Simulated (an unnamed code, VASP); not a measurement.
# Te2W: VASP beside the unnamed code

One calculation is typed for both programs; each brings its own data sets. How far apart do they land? Of the first pair: The structure shown is the start of the unnamed-code relaxation below; VASP solves that cell, so the two are compared at the walk's first step.

Program: the unnamed code. Level of theory: plane waves, with VASP 6.6.1 beside it; PBE with D3(BJ). Results are calculated unless marked as measured.

### 1. The structure

The cell holds 6 atoms: 2 W and 4 Te. Cell: a = 3.550 Å, b = 3.550 Å, c = 48.300 Å, α = 90.0°, β = 90.0°, γ = 120.0°. Vacuum lies along c.

### 2. The unnamed code: relaxation, PBE with D3(BJ)

The unnamed code runs on its PAW soft_1 files.

The two programs are compared at the cell with which this relaxation starts, whose forces are those of its first step.

Contents of input.yaml:

```yaml
crystal:
  lattice:
    - [3.55, 0.0, 0.0]
    - [-1.775, 3.0743901834, 0.0]
    - [0.0, 0.0, 48.3]
  atoms:
    - { symbol: W, position: [0.3333333333, 0.6666666667, 0.4283643893] }
    - { symbol: Te, position: [0.6666666667, 0.3333333333, 0.4658385093] }
    - { symbol: Te, position: [0.6666666667, 0.3333333333, 0.3908902692] }
    - { symbol: W, position: [0.3333333333, 0.6666666667, 0.5716356107] }
    - { symbol: Te, position: [0.0, 0.0, 0.6091097308] }
    - { symbol: Te, position: [0.0, 0.0, 0.5341614907] }
  periodic: [true, true, false]
kpoints:
  mp_grid: { grid: [9, 9, 1] }
hamiltonian:
  xc: pbe
  dispersion: d3bj
  pseudopotentials: { kind: paw, paw: { folder: soft_1 } }
scf:
  occupations: { method: fermi_dirac, width: 0.02 }
relax:
  f_tol: 0.01
  max_steps: 100
  cell: {}
```

Command:

```sh
$ dft run input.yaml --threads 8 --pin off --max-ram 17510MiB --backend cpu --events-out ev --progress --plain --runs-dir out
```

Numbers of over 12 decimals in the logs are rounded to 6 here.

Output:

```text
Engine: dft, x86_64-unknown-linux-gnu
Pseudopotentials: kind: paw
Pseudopotential: W, paw, valence charge 14, recommended cutoff 420 eV (normal), soft_1/W.paw
Pseudopotential: Te, paw, valence charge 16, recommended cutoff 420 eV (normal), soft_1/Te.paw
Functional definition: PBE
  parameter kappa = 0.804
  parameter beta = 0.066725
  exchange = pbe_x(kappa = kappa, mu = beta*pi^2/3)
  correlation = pbe_c(beta = beta)
Crystal: 6 atoms, lattice volume = 527.150 Å³
Basis set: ecut = 420 eV, 10187 PW (Γ), exchange–correlation on 48×48×648 points (8 copies of the dense FFT grid, shifted against one another)
Bands: 56, of which v1, the nominal top of the filled ones, is band 46 counted from 1 (45 counted from 0)
Symmetry: 12 space group operations
Space group: P-3m1 (ITA 164), of the structure as read, at distance tolerance 8.1e-5 Å
k-points: 12 of 81
Non-local potential: W, projectors of the file, l = 0: 3, l = 1: 2, l = 2: 2, l = 3: 1
Non-local potential: Te, projectors of the file, l = 0: 2, l = 1: 2, l = 2: 2, l = 3: 1
PAW form: soft (Blöchl's): semilocal exchange-correlation on the pseudo side does not see the compensation charge
PAW one-centre angular grid: W, 590 points (default); XC on 64 Gauss nodes
PAW one-centre angular grid: Te, 590 points (default); XC on 64 Gauss nodes
Initial density: superposition of atomic densities (neutral atoms: chi_scale 0, normalization atom)
Initial wavefunctions: pseudopotential atomic-orbital guess
Functional: x = pbe(κ = 0.804, μ = 0.219515), c = pbe(β = 0.066725)
SCF iter   1: F=—  HF=-48695.782943 eV  |F-HF|=—  |Δ(HF+E_count)|=         —  Δρ=1.56e-2  dr2=4.20e0  ethr=3.10e-3  ⟨swp⟩=17.1  Hψ=4522  notcnv=0
preconditioner: auto → Resta (q_TF=auto, 2.040 Å⁻¹)  ε∞=2.6  [insulator: Δε(μ)=0.656 eV  Ē_g=7.634 eV  σ=0.020 eV  W_gap=1.00  n_scr=30 (ndim 8)  ℏωp=9.7 eV  f_vac=0.696  D(μ)=0.00/eV (n_scr^D=0)  ε∞_Penn≈2.6  vacuum switching on, ρ_ref=4.2e-3 e/Å³]
SCF iter   2: F=—  HF=-48695.354564 eV  |F-HF|=—  |Δ(HF+E_count)|=   4.28e-1  Δρ=1.33e-2  dr2=2.03e0  ethr=3.10e-3  ⟨swp⟩=4.0  Hψ=1295  notcnv=0  defer=37
SCF iter   3: F=—  HF=-48695.108990 eV  |F-HF|=—  |Δ(HF+E_count)|=   2.46e-1  Δρ=5.65e-3  dr2=3.54e-1  ethr=2.21e-3  ⟨swp⟩=3.6  Hψ=1129  notcnv=0  defer=37
SCF iter   4: F=—  HF=-48695.063308 eV  |F-HF|=—  |Δ(HF+E_count)|=   4.57e-2  Δρ=2.17e-3  dr2=3.84e-2  ethr=3.84e-4  ⟨swp⟩=2.8  Hψ=1086  notcnv=0  defer=40
SCF iter   5: F=—  HF=-48695.064275 eV  |F-HF|=—  |Δ(HF+E_count)|=   9.66e-4  Δρ=8.54e-4  dr2=4.20e-2  ethr=4.18e-5  ⟨swp⟩=4.8  Hψ=1454  notcnv=0  defer=40
SCF iter   6: F=—  HF=-48695.061480 eV  |F-HF|=—  |Δ(HF+E_count)|=   2.80e-3  Δρ=4.18e-4  dr2=5.08e-4  ethr=4.18e-5  ⟨swp⟩=3.3  Hψ=955  notcnv=0  defer=40
SCF iter   7: F=—  HF=-48695.061595 eV  |F-HF|=—  |Δ(HF+E_count)|=   1.15e-4  Δρ=1.11e-4  dr2=5.06e-4  ethr=5.52e-7  ⟨swp⟩=4.0  Hψ=1540  notcnv=0  defer=40
SCF iter   8: F=—  HF=-48695.061558 eV  |F-HF|=—  |Δ(HF+E_count)|=   3.66e-5  Δρ=3.68e-5  dr2=3.51e-5  ethr=5.50e-7  ⟨swp⟩=2.5  Hψ=843  notcnv=0  defer=40
SCF iter   9: F=—  HF=-48695.061758 eV  |F-HF|=—  |Δ(HF+E_count)|=   2.00e-4  Δρ=7.80e-6  dr2=3.06e-6  ethr=3.82e-8  ⟨swp⟩=2.7  Hψ=1136  notcnv=0  defer=40
SCF iter  10: F=-48695.061758 eV  HF=-48695.061758 eV  |F-HF|=1.52e-8  |Δ(HF+E_count)|=   5.93e-8  Δρ=1.66e-6  dr2=3.33e-8  ethr=1.09e-10  ⟨swp⟩=6.4  Hψ=3830  notcnv=0
SCF 1 converged in 10 iterations: F = -48695.061758 eV  dr2 = 3.33e-8
  greatest PAW one-centre occupation: 0.999 electrons in one spin orbital (limit 2), on the W atom at site 3 (counted from 0), in its partial waves of l = 0
relax step   1: F+E_penalty+E_count = -48695.06175844 eV  Δ(F+E_penalty+E_count) = +0.000e0 eV  max|allowed force component| = 1.230e-1 eV/Å  Δτ_max = 0.0000 Å  P = -2.391 N/m  Ω = 527.150 Å³  fix = [c, alpha, beta]  reactions: c -0.000 N/m  (10 SCF iters, dr2 threshold 1.00e-7 eV, accepted)
[...]
relax step   2: F+E_penalty+E_count = -48695.06797779 eV  Δ(F+E_penalty+E_count) = -6.219e-3 eV  max|allowed force component| = 3.033e-1 eV/Å  Δτ_max = 0.1596 Å  P = +1.984 N/m  Ω = 509.124 Å³  energy of the carried Pulay correction = +1.352e-3 eV  fix = [c, alpha, beta]  reactions: c +0.000 N/m  (8 SCF iters, dr2 threshold 6.00e-7 eV, accepted)
[...]
relax step   3: F+E_penalty+E_count = -48695.07967426 eV  Δ(F+E_penalty+E_count) = -1.170e-2 eV  max|allowed force component| = 1.168e-1 eV/Å  Δτ_max = 0.1106 Å  P = +0.252 N/m  Ω = 513.328 Å³  energy of the carried Pulay correction = +1.031e-3 eV  fix = [c, alpha, beta]  reactions: c +0.000 N/m  (8 SCF iters, dr2 threshold 6.00e-7 eV, accepted)
[...]
relax step   4: F+E_penalty+E_count = -48695.08207699 eV  Δ(F+E_penalty+E_count) = -2.403e-3 eV  max|allowed force component| = 8.870e-3 eV/Å  Δτ_max = 0.0250 Å  P = +0.036 N/m  Ω = 515.533 Å³  energy of the carried Pulay correction = +8.639e-4 eV  fix = [c, alpha, beta]  reactions: c +0.000 N/m  (7 SCF iters, dr2 threshold 6.00e-7 eV, accepted)
[...]
relax step   5: F+E_penalty+E_count = -48695.08121066 eV  Δ(F+E_penalty+E_count) = +8.663e-4 eV  max|allowed force component| = 8.738e-3 eV/Å  Δτ_max = 0.0000 Å  P = +0.033 N/m  Ω = 515.533 Å³  fix = [c, alpha, beta]  reactions: c +0.000 N/m  stress off target by 3.32e-2 N/m on what of the cell is left free  SCF on the basis re-selected at this cell (its energy is not comparable with the rows above)  (8 SCF iters)
basis re-selected at this cell: Δ(F+E_penalty+E_count) = +8.663e-4 eV, ΔP = -0.003 N/m vs the last step (what re-selecting the basis moved, of the pressure what is left beyond the Pulay correction that the steps carried, after the strain that the cell walked since its last selection, with what the two solves' SCF thresholds leave and, on support functions, any second-order correction that the steps lacked; it is no m [...]
SCF converged after 8 iterations
Free energy (F): -48695.081211 eV
Harris-Foulkes:  -48695.081211 eV  (|F-HF|=8.22e-10)
Internal energy: -48695.081211 eV  (E = F + TS)
E sigma→0 (E₀):  -48695.081211 eV
Fermi energy:    -4.060329 eV
--- Per-component energies (eV) ---
  E_band       = -2811.447171
  E_kinetic    = 1536.673027
  E_local      = -554548.912667  (includes V_loc(G=0)·N_el)
  E_nonlocal   = 216.612976
  E_hartree    = 276384.685415
  E_xc         = -1024.997947
  E_vxc        = -870.472056  (∫ρ·V_xc dr)
  E_paw        = -35844.438502  (= ΣΔE_a)
  E_vpaw       = -1914.719710  (= ΣTr[D̂ρ^β])
  E_aug_tail   = 0.000643  (compensation charges beyond the density's cutoff)
  E_ewald      = 264588.038978
  E_disp       = -2.743135  (pairwise vdW)
  E_smearing   = -0.000000  (= −TS)
  E_closure    = 0.000000  (closes the sum)
  Σ components = -48695.081211   (vs F -48695.081211, Δ=0.00e0)
--- Forces (eV/Å), atoms counted from 1 ---
  atom   1  W      0.00000000    -0.00000000     0.00578512
  atom   2  Te     0.00000000     0.00000000    -0.00873836
  atom   3  Te    -0.00000000     0.00000000    -0.00322711
  atom   4  W     -0.00000000     0.00000000    -0.00578512
  atom   5  Te    -0.00000000    -0.00000000     0.00322711
  atom   6  Te     0.00000000    -0.00000000     0.00873836
  max |Σ_I F_I| component: 6.94e-18 eV/Å
--- 2D stress c σ (N/m, compression-positive) ---
        0.033216       0.000000       0.000000
        0.000000       0.033216      -0.000000
        0.000000      -0.000000       0.000000
  P = ½ c Tr σ = 0.0332 N/m
--- Relaxed structure (4 steps of the walk, 4 accepted, 1 SCFs on fresh bases) ---
  F+E_penalty+E_count = -48695.08121066 eV   max|allowed force component| = 8.738e-3 eV/Å   (the final SCF, on the basis selected at the relaxed cell)
  cell:  # Å, volume = 515.5326 Å³
    - [3.510663, 0.0, 0]
    - [-1.755332, 3.040324, 0]
    - [0, 0, 48.3]
  atoms:
    - { symbol: W, position: [0.333333, 0.666667, 0.427039] }
    - { symbol: Te, position: [0.666667, 0.333333, 0.464731] }
    - { symbol: Te, position: [0.666667, 0.333333, 0.389286] }
    - { symbol: W, position: [0.333333, 0.666667, 0.572961] }
    - { symbol: Te, position: [1.6158012494360437e-18, 0, 0.610714] }
    - { symbol: Te, position: [1.114992414274921e-18, 0, 0.535269] }
```

It took 13 s on 8 threads of Intel Xeon at 2.80GHz (Skylake/Cascade Lake), shared host; peak memory 1.6 GiB.

In the SCF lines HF is the Harris–Foulkes energy and dr2 the Hartree energy of the density residual, in eV; the loop may stop once dr2 is under the threshold and the program's other checks hold. Hψ counts applications of the Hamiltonian.

### 3. VASP: single point, PBE with D3(BJ), start cell, pair 1

The same cell, functional, mesh and smearing now go to VASP, with its own data sets.

Lines of VASP's logs that name or quote its potential files are left out.

Contents of INCAR:

```
SYSTEM = Te2W
PREC = Accurate
ENCUT = 520
EDIFF = 1E-06
NELM = 120
ISMEAR = -1
SIGMA = 0.02
LREAL = .FALSE.
ALGO = Normal
GGA = PE
IVDW = 12
NBANDS = 24
LASPH = .TRUE.
LORBIT = 11
LWAVE = .FALSE.
LCHARG = .FALSE.
ISIF = 2
LDIPOL = .TRUE.
IDIPOL = 3
DIPOL = 0.5 0.5 0.5
LVHAR = .TRUE.
GGA_COMPAT = .FALSE.
EFERMI = MIDGAP
NELMDL = -8
KPAR = 2
```

Contents of POSCAR:

```
Te2W
1.0
    3.5500000000      0.0000000000      0.0000000000
   -1.7750000000      3.0743900000      0.0000000000
    0.0000000000      0.0000000000     48.3000000000
W Te
2 4
Direct
    0.3333332791      0.6666665582      0.4283643892
    0.3333332791      0.6666665582      0.5716356108
    0.6666667209      0.3333334418      0.4658385093
    0.6666667209      0.3333334418      0.3908902692
    0.0000000000      0.0000000000      0.6091097308
    0.0000000000      0.0000000000      0.5341614907
```

Contents of KPOINTS:

```
Automatic mesh
0
Gamma
9 9 1
0 0 0
```

Potentials, in the order of the species: W and Te (PBE family, release 64).

Command:

```sh
$ mpirun -np 2 vasp_std
```

Output:

```text
[banner, memory and clock lines left out]
running    2 mpi-ranks, on    1 nodes
 distrk:  each k-point on    1 cores,    2 groups
 distr:  one band on    1 cores,    1 groups

 POSCAR found type information on POSCAR W Te
 POSCAR found :  2 types and       6 ions
 LDA part: xc-table for (Slater+PW92), standard interpolation
 POSCAR, INCAR and KPOINTS ok, starting setup
 FFT: planning ... GRIDC
 FFT: planning ... GRID_SOFT
 FFT: planning ... GRID
 WAVECAR not read
 entering main loop
       N       E                     dE             d eps       ncg     rms          rms(c)
DAV:   1     0.250146985476E+03    0.25015E+03   -0.11133E+04   600   0.106E+03
DAV:   2    -0.683695297954E+01   -0.25698E+03   -0.24871E+03   864   0.184E+02
DAV:   3    -0.388184318135E+02   -0.31981E+02   -0.31651E+02   752   0.728E+01
DAV:   4    -0.403212141412E+02   -0.15028E+01   -0.14947E+01   952   0.186E+01
DAV:   5    -0.403433696439E+02   -0.22156E-01   -0.22138E-01   808   0.263E+00
DAV:   6    -0.403441786887E+02   -0.80904E-03   -0.80885E-03   952   0.384E-01
DAV:   7    -0.403441968422E+02   -0.18154E-04   -0.18152E-04   824   0.634E-02
DAV:   8    -0.403441976323E+02   -0.79006E-06   -0.78994E-06   856   0.100E-02    0.268E+01
DAV:   9    -0.392853370864E+02    0.10589E+01   -0.54945E+00   856   0.103E+01    0.128E+01
DAV:  10    -0.391548136192E+02    0.13052E+00   -0.48104E+00   760   0.100E+01    0.681E+00
DAV:  11    -0.388885081646E+02    0.26631E+00   -0.74469E-01   784   0.471E+00    0.172E+00
DAV:  12    -0.388736669382E+02    0.14841E-01   -0.25126E-01   800   0.217E+00    0.687E-01
DAV:  13    -0.388707805163E+02    0.28864E-02   -0.25491E-02   808   0.858E-01    0.394E-01
DAV:  14    -0.388709376140E+02   -0.15710E-03   -0.41172E-03   776   0.340E-01    0.191E-01
[...]
DAV:  21    -0.388706353598E+02   -0.19677E-04   -0.54595E-07   512   0.354E-03    0.353E-03
DAV:  22    -0.388706740209E+02   -0.38661E-04   -0.26825E-06   576   0.611E-03    0.186E-03
DAV:  23    -0.388706867642E+02   -0.12743E-04   -0.60968E-07   496   0.309E-03    0.303E-03
DAV:  24    -0.388706974350E+02   -0.10671E-04   -0.16001E-07   408   0.146E-03    0.154E-03
DAV:  25    -0.388707035551E+02   -0.61201E-05   -0.12623E-07   416   0.114E-03    0.536E-04
DAV:  26    -0.388707056599E+02   -0.21047E-05   -0.74370E-08   416   0.679E-04    0.403E-04
DAV:  27    -0.388707079834E+02   -0.23235E-05   -0.49688E-08   376   0.765E-04    0.335E-04
DAV:  28    -0.388707089608E+02   -0.97748E-06   -0.21994E-08   336   0.496E-04
   1 F= -.41584893E+02 E0= -.41584893E+02  d E =-.240019E-11
```

From OUTCAR (step 3):

```text
ion  position               nearest neighbor table
   1  0.333  0.667  0.428-   4 2.73   4 2.73   3 2.73   3 2.73   4 2.73   3 2.73
   2  0.333  0.667  0.572-   5 2.73   6 2.73   5 2.73   5 2.73   6 2.73   6 2.73
   3  0.667  0.333  0.466-   1 2.73   1 2.73   1 2.73   4 3.62
   4  0.667  0.333  0.391-   1 2.73   1 2.73   1 2.73   3 3.62
   5  0.000  0.000  0.609-   2 2.73   2 2.73   2 2.73   6 3.62
   6  0.000  0.000  0.534-   2 2.73   2 2.73   2 2.73   5 3.62

  LATTYP: Found a hexagonal cell.
 ALAT       =     3.5500000000
 C/A-ratio  =    13.6056338028

 Subroutine GETGRP returns: Found 12 space group operations
 (whereof  6 operations were pure point group operations)

The static configuration has the point symmetry C_3v.
 The point group associated with its full space group is D_3d.

 Found     12 irreducible k-points:

   k-points           NKPTS =     12   k-points in BZ     NKDIM =     12   number of bands    NBANDS=     24

   dimension x,y,z NGX =    28 NGY =   28 NGZ =  360
   dimension x,y,z NGXF=    56 NGYF=   56 NGZF=  720

   ENCUT  =  520.0 eV  38.22 Ry    6.18 a.u.   6.60  6.60 89.81*2*pi/ulx,y,z

   NELECT =      36.0000    total number of electrons

 k-points in reciprocal lattice and weights: Automatic mesh
   0.00000000  0.00000000  0.00000000       0.012
   0.11111111  0.00000000  0.00000000       0.074
   0.22222222  0.00000000  0.00000000       0.074
   0.33333333  0.00000000  0.00000000       0.074
   0.44444444  0.00000000  0.00000000       0.074
   0.11111111  0.11111111  0.00000000       0.074
   0.22222222  0.11111111  0.00000000       0.148
   0.33333333  0.11111111  0.00000000       0.148
   0.44444444  0.11111111  0.00000000       0.074
   0.22222222  0.22222222  0.00000000       0.074
   0.33333333  0.22222222  0.00000000       0.148
   0.33333333  0.33333333  0.00000000       0.025

 dipolmoment           0.000000      0.000000      0.000000 electrons x Angstroem

 average (electrostatic) potential at core
       1 -46.9717       2 -46.9717       3 -95.5886       4 -95.5673       5 -95.5673
       6 -95.5886

 E-fermi :  -0.7511

 k-point     1 :       0.0000    0.0000    0.0000
  band No.  band energies     occupation
    ...
     14      -2.2586      2.00000
     15      -2.2494      2.00000
     16      -2.2494      2.00000
     17      -1.9984      2.00000
     18      -1.2302      2.00000
     19       1.6214      0.00000
     20       1.6214      0.00000
     21       1.7930      0.00000
     22       1.7930      0.00000
     23       1.9665      0.00000
    ...

 k-point     2 :       0.1111    0.0000    0.0000
  band No.  band energies     occupation
    ...
     14      -2.4874      2.00000
     15      -2.3972      2.00000
     16      -2.1274      2.00000
     17      -1.9794      2.00000
     18      -1.3511      2.00000
     19       1.0690      0.00000
     20       1.1797      0.00000
     21       1.2124      0.00000
     22       1.4192      0.00000
     23       1.5333      0.00000
    ...

 k-point     3 :       0.2222    0.0000    0.0000
  band No.  band energies     occupation
    ...
     14      -2.6602      2.00000
     15      -2.6188      2.00000
     16      -2.3372      2.00000
     17      -2.1821      2.00000
     18      -1.8615      2.00000
     19       0.1569      0.00000
     20       0.5593      0.00000
     21       0.8836      0.00000
     22       0.9167      0.00000
     23       1.1047      0.00000
    ...

 Edisp (eV)   -2.71418

  Total      -2.09422    -2.09422    -0.80058     0.00000     0.00000    -0.00000
  in kB      -6.36500    -6.36500    -2.43321     0.00000     0.00000    -0.00000
  external pressure =       -5.05 kB  Pullay stress =        0.00 kB

  energy-cutoff  :      520.00
  volume of cell :      527.15
      direct lattice vectors                 reciprocal lattice vectors
     3.550000000  0.000000000  0.000000000     0.281690141  0.162633888  0.000000000
    -1.775000000  3.074390000  0.000000000     0.000000000  0.325267777  0.000000000
     0.000000000  0.000000000 48.300000000     0.000000000  0.000000000  0.020703934

 POSITION                                       TOTAL-FORCE (eV/Angst)
 -----------------------------------------------------------------------------------
      0.00000      2.04959     20.69000        -0.000000      0.000000      0.048434
      0.00000      2.04959     27.61000         0.000000     -0.000000     -0.048434
      1.77500      1.02480     22.50000        -0.000000      0.000000     -0.190899
      1.77500      1.02480     18.88000         0.000000      0.000000      0.101409
      0.00000      0.00000     29.42000        -0.000000     -0.000000     -0.101409
      0.00000      0.00000     25.80000         0.000000     -0.000000      0.190899
 -----------------------------------------------------------------------------------
    total drift:                                0.000000     -0.000172      0.000011

  FREE ENERGIE OF THE ION-ELECTRON SYSTEM (eV)
  ---------------------------------------------------
  free  energy   TOTEN  =       -41.5848926124 eV

  energy  without entropy=      -41.5848926124  energy(sigma->0) =      -41.58489261

 vacuum level on the upper side and lower side of the slab         3.378         3.378

 total charge
# of ion       s       p       d       tot
------------------------------------------
    1        0.509   0.510   4.129   5.148
    2        0.509   0.510   4.129   5.148
    3        1.384   1.991   0.067   3.442
    4        1.380   1.992   0.065   3.436
    5        1.380   1.992   0.065   3.436
    6        1.384   1.991   0.067   3.442
--------------------------------------------------
tot          6.546   8.987   8.520  24.053

[... 3 further parts left out ...]
```

### 4. Differences

Known differences besides the potentials themselves: the unnamed code cuts the interaction across the vacuum, VASP repeats the sheet with a dipole correction (LDIPOL); the data sets hold 92 valence electrons in the unnamed code (on its PAW soft_1 files) and 36 in VASP; the cutoff is 420 eV in the unnamed code and 520 eV in VASP. Total energies have different zeros and are not compared.

Forces (eV/Å; atoms numbered as in POSCAR):

```tsv
atom	unnamed code x, y, z	VASP x, y, z
W1	0.000, 0.000, 0.048	0.000, 0.000, 0.048
W2	0.000, 0.000, -0.048	0.000, 0.000, -0.048
Te3	0.000, 0.000, -0.123	0.000, 0.000, -0.191
Te4	0.000, 0.000, 0.031	0.000, 0.000, 0.101
Te5	0.000, 0.000, -0.031	0.000, 0.000, -0.101
Te6	0.000, 0.000, 0.123	0.000, 0.000, 0.191
```

The forces differ by 33 meV/Å r.m.s., which is 44.3 % of the r.m.s. force of 0.074 eV/Å (both taken over all components). Where the cell holds vacuum, a pressure given here is an average over it and none of the material.

### 5. The unnamed code: relaxation, PBE with D3(BJ)

This run makes the geometry at which the two programs are then compared.

The structure compared here is the end of the unnamed-code relaxation.

This is the run of step 2 again, met here at its other cell.

[end of part 1 of 2]

[Lines on the potential files, build, host, timing and source positions are cut from VASP's logs without a mark.]

[Logs are printed without paths, hosts, clocks, repeated set-up lines and the standing remarks that a program may print on its own settings, such as how far it seeks lower states.]

[Hosts, paths, dates, database ids (printed as entryN), source tags and the programs' standing remarks are cut or masked in the printed files.]

[VASP runs that did not converge can be left out without a line of their own.]
